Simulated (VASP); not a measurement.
Write the native input for VASP 6.6.1 that does the following.

* Task: single point
* Functional: PBE
* Potentials or basis: VASP PAW PBE potentials, release 64 (Ga_d, F)
* Cutoff: 520 eV
* k mesh: 6 × 6 × 6
* Occupations: gaussian, width 0.1 eV
* Spin: no spin polarisation
* Dipole correction: no
* Further INCAR settings: ALGO = Fast; EDIFF = 1e-06; NBANDS = 17

The structure of GaF lies in POSCAR:

```
GaF
1.0
    0.0000000000      2.5769602800      2.5769602800
    2.5769602800      0.0000000000      2.5769602800
    2.5769602800      2.5769602800      0.0000000000
Ga F
1 1
Direct
    0.2500000000      0.2500000000      0.2500000000
    0.0000000000      0.0000000000      0.0000000000
```

The cell was built by a generator and needn't be a form met in nature.

The cell isn't the ideal one: species swapped into the ZnTe type (F-43m, No. 216).

The input as run:

INCAR

```
SYSTEM = GaF
  ALGO = Fast
  EDIFF = 1E-6
  ENCUT = 520
  GGA = PE
  ISIF = 2
  ISMEAR = 0
  LASPH = .TRUE.
  LCHARG = .FALSE.
  LREAL = .FALSE.
  LWAVE = .FALSE.
  NBANDS = 17
  NELM = 60
  PREC = Accurate
  SIGMA = 0.1
```

KPOINTS

```
k-points
0
G
  6 6 6
  0 0 0
```

Potentials or basis: VASP PAW PBE potentials, release 64 (Ga_d, F).

Launch:

```console
$ cat potpaw_PBE.64/Ga_d/POTCAR potpaw_PBE.64/F/POTCAR > POTCAR
$ mpirun -np 1 vasp_std > vasp.out
```

Results of the run:

| Property | Result |
| --- | --- |
| Pressure | 14.6 GPa |
| Band gap on the k mesh | 0.78 eV, direct |

Run time: 7.2 s on 1 thread of Intel(R) Xeon(R) 6975P-C (Granite Rapids), with other jobs on the host, peak memory 0.15 GiB.
